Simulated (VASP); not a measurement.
A convergence study with VASP on HgSe (zinc blende): a few settings are varied, all else stays as given below, so the limit is that of these other settings. The cell's lengths are 1 % over those of the tabulated start and one atom is moved, so it is off equilibrium.

```
HgSe
1.0
    0.00000     3.07040     3.07040
    3.07040     0.00000     3.07040
    3.07040     3.07040     0.00000
Hg Se
1 1
Direct
  0.00000   0.00000   0.00000
  0.24013   0.25987   0.25987
```

These are PBE GGA, VASP's PBE PAW potentials (set 64) (plane waves; VASP) values and carry that method's errors. The last row used: LREAL = Auto, 600 eV cut-off, 6×6×6 Γ-centred mesh, Gaussian smearing of 0.050 eV, potentials Hg Se.

| setting | E (eV/atom) | pressure (GPa) | plane waves |
|---|---|---|---|
| ENCUT = 300, LREAL = .FALSE., PREC = Normal | -2.0189 | 2.91 | 701 |
| ENCUT = 400, LREAL = .FALSE., PREC = Normal | -2.0201 | 3.20 | 1067 |
| ENCUT = 500, LREAL = .FALSE., PREC = Normal | -2.0202 | 3.22 | 1484 |
| ENCUT = 600, LREAL = .FALSE., PREC = Normal | -2.0203 | 3.25 | 1964 |
| ENCUT = 500, LREAL = .FALSE., PREC = Accurate | -2.0202 | 3.22 | 1484 |
| ENCUT = 600, LREAL = .FALSE., PREC = Accurate | -2.0203 | 3.25 | 1964 |
| ENCUT = 300, LREAL = Auto, PREC = Normal | -2.0191 | 2.91 | 701 |
| ENCUT = 400, LREAL = Auto, PREC = Normal | -2.0203 | 3.24 | 1067 |
| ENCUT = 500, LREAL = Auto, PREC = Normal | -2.0208 | 3.31 | 1484 |
| ENCUT = 600, LREAL = Auto, PREC = Normal | -2.0211 | 3.35 | 1964 |
| ENCUT = 300, LREAL = Auto, PREC = Accurate | -2.0193 | 2.91 | 701 |
| ENCUT = 400, LREAL = Auto, PREC = Accurate | -2.0205 | 3.18 | 1067 |
| ENCUT = 500, LREAL = Auto, PREC = Accurate | -2.0202 | 3.28 | 1484 |
| ENCUT = 600, LREAL = Auto, PREC = Accurate | -2.0208 | 3.25 | 1964 |

Left out are rungs that failed or repeat a setting and relaxations that didn't move; long series are thinned to 24 rows.

The compound is HgSe in the zinc blende structure. The cell was not relaxed at this level, it is distorted from the ideal structure.
